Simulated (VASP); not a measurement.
Calculation: PBEsol GGA, VASP's PBE PAW potentials (set 64) (plane waves; VASP).

The input files of a VASP run:

**POSCAR**
```
HfO2
1
    0.0000000000     2.5105109237     2.5105109237
    2.5105109237     0.0000000000     2.5105109237
    2.5105109237     2.5105109237     0.0000000000
Hf O
1 2
Direct
  0.0000000000   0.0000000000   0.0000000000
  0.2500000000   0.2500000000   0.2500000000
  0.7500000000   0.7500000000   0.7500000000
```

File KPOINTS:
```
Automatic mesh
0
Gamma
12 12 12
0 0 0
```

INCAR:
```
SYSTEM = HfO2
PREC = Accurate; ENCUT = 520; LREAL = .False.
LASPH = .True.; NBANDS = 45
EDIFF = 1E-7; NELM = 100; ALGO = Normal
LMAXMIX = 6
ISMEAR = 0; SIGMA = 0.01
GGA = PS
LWAVE = .False.; LCHARG = .False.; NEDOS = 1001
LOPTICS = .True.; CSHIFT = 0.1
```

POTCAR, in this order: Hf_pv O (PBE.64 set). Program: vasp_std.

The resulting files:

OSZICAR:
```
       N       E                     dE             d eps       ncg     rms          rms(c)
DAV:   1     0.115964861623E+03    0.11596E+03   -0.97510E+03  6504   0.488E+02
DAV:   2    -0.322063201292E+02   -0.14817E+03   -0.14011E+03  7580   0.179E+02
DAV:   3    -0.368405391197E+02   -0.46342E+01   -0.46008E+01  7758   0.263E+01
DAV:   4    -0.368493444396E+02   -0.88053E-02   -0.88047E-02  7421   0.115E+00
DAV:   5    -0.368493571237E+02   -0.12684E-04   -0.12684E-04  7477   0.433E-02    0.526E+01
DAV:   6    -0.318178628329E+02    0.50315E+01   -0.76742E+00  7101   0.122E+01    0.469E+01
DAV:   7    -0.316924183971E+02    0.12544E+00   -0.28334E-01  7344   0.208E+00    0.291E+01
DAV:   8    -0.316436267945E+02    0.48792E-01   -0.12021E-01  7157   0.166E+00    0.320E+00
DAV:   9    -0.316369745902E+02    0.66522E-02   -0.10241E-02  7072   0.550E-01    0.209E+00
DAV:  10    -0.316369821541E+02   -0.75638E-05   -0.10779E-03  7439   0.136E-01    0.252E-01
DAV:  11    -0.316369719233E+02    0.10231E-04   -0.35289E-05  7538   0.238E-02    0.826E-02
DAV:  12    -0.316369808809E+02   -0.89576E-05   -0.58664E-06  7191   0.953E-03    0.154E-02
DAV:  13    -0.316369810129E+02   -0.13192E-06   -0.28222E-07  7691   0.255E-03    0.617E-03
DAV:  14    -0.316369810742E+02   -0.61313E-07   -0.81629E-08  6384   0.113E-03
   1 F= -.31636981E+02 E0= -.31636981E+02  d E =-.773794E-18
 imaginary and real dielectric function
```

### OUTCAR
```
------------------------ aborting loop because EDIFF is reached ----------------------------------------
  FORCE on cell =-STRESS in cart. coord.  units (eV):
  Direction    XX          YY          ZZ          XY          YZ          ZX
  --------------------------------------------------------------------------------------
  Total       -0.0271570     -0.0271570     -0.0271570      0.0000000      0.0000000     -0.0000000
  in kB       -1.3749163     -1.3749163     -1.3749163      0.0000000      0.0000000     -0.0000000
  external PRESSURE =      -1.3749163 kB  Pullay stress =       0.0000000 kB
  volume of cell :       31.65
      direct lattice vectors                 reciprocal lattice vectors
     0.000000000  2.510510924  2.510510924    -0.199162647  0.199162647  0.199162647
     2.510510924  0.000000000  2.510510924     0.199162647 -0.199162647  0.199162647
     2.510510924  2.510510924  0.000000000     0.199162647  0.199162647 -0.199162647
 POSITION                                       TOTAL-FORCE (eV/Angst)
 -----------------------------------------------------------------------------------
      0.00000      0.00000      0.00000        -0.000000     -0.000000     -0.000000
      1.25526      1.25526      1.25526         0.000000     -0.000000     -0.000000
      3.76577      3.76577      3.76577         0.000000      0.000000      0.000000
 -----------------------------------------------------------------------------------
    total drift:                                0.000000      0.000000      0.000000
  FREE ENERGIE OF THE ION-ELECTRON SYSTEM (eV)
  ---------------------------------------------------
  free  energy   TOTEN  =       -31.6369810742 eV

  energy  without entropy=      -31.6369810742  energy(sigma->0) =      -31.63698107

 plasma frequency squared (from intraband transitions) (eV^2)
  --------------------------------------------------------------------------------------
       0.000       0.000       0.000
       0.000       0.000       0.000
      -0.000       0.000       0.000

 plasma frequency squared (from interband transitions, int dw w eps(2)(w)) (eV^2)
  --------------------------------------------------------------------------------------
     933.194       0.000       0.000      -0.000      -0.000      -0.000
       0.000       0.000     933.194       0.000       0.000      -0.000
      -0.000       0.000       0.000       0.000     933.194       0.000
```
(Selected blocks of OUTCAR.)

The compound is HfO2 in the fluorite structure, the high-temperature cubic form, which is unstable at 0 K; the monoclinic form is the stable one. It was relaxed first.
